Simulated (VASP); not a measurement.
Method: PBEsol GGA, VASP's PBE PAW potentials (set 64) (plane waves; VASP 6.6.1).

Input for VASP

### KPOINTS
```
Automatic mesh
0
Gamma
10 10 10
0 0 0
```

### INCAR
```
SYSTEM=SnP
PREC=Accurate; ENCUT=480; LREAL=F
LASPH=T
EDIFF=1E-7; NELM=100; ALGO=Normal
LMAXMIX=4
ISMEAR=1; SIGMA=0.1
GGA=PS
ISIF=2
LWAVE=F; LCHARG=F
```

File POSCAR:
```
SnP
1.0
  0.0000000000   2.7593368809   2.7593368809
  2.7593368809   0.0000000000   2.7593368809
  2.7593368809   2.7593368809   0.0000000000
Sn P
1 1
Direct
  0.5000000000   0.5000000000   0.5000000000
  0.0000000000   0.0000000000   0.0000000000
```

POTCAR, in this order: Sn_d P (PBE.64 set). Program: vasp_std.

Unless said otherwise, spin-orbit coupling is left out, though it shifts the bands of the heavy elements here.

### Question
Estimate the energy per atom (σ→0), band gap (on the k-mesh).

### Answer

```yaml
energy per atom (σ→0): -5.067 eV/atom
band gap (on the k-mesh): none (metal, semimetal or under 0.01 eV)
```

OSZICAR:
```
...
DAV:   6    -0.101473559167E+02    0.17338E+00   -0.39088E-01  1677   0.720E+00    0.236E+00
DAV:   7    -0.101362341212E+02    0.11122E-01   -0.72744E-02  1610   0.226E+00    0.956E-01
DAV:   8    -0.101345328219E+02    0.17013E-02   -0.67188E-03  1433   0.971E-01    0.938E-02
DAV:   9    -0.101344475543E+02    0.85268E-04   -0.64747E-04  1681   0.324E-01    0.630E-02
DAV:  10    -0.101344574607E+02   -0.99064E-05   -0.57489E-05  1407   0.610E-02    0.189E-02
DAV:  11    -0.101344576937E+02   -0.23295E-06   -0.10371E-05  1767   0.384E-02    0.474E-03
DAV:  12    -0.101344577054E+02   -0.11732E-07   -0.91457E-07  1482   0.116E-02
   1 F= -.10134458E+02 E0= -.10134259E+02  d E =-.595457E-03
```

The structure comes from a computed database's SnP entry (Fm-3m); how it stands against other phases isn't given here. It was relaxed first. The electron count is odd and the run is not spin-polarised, which forces a metal.
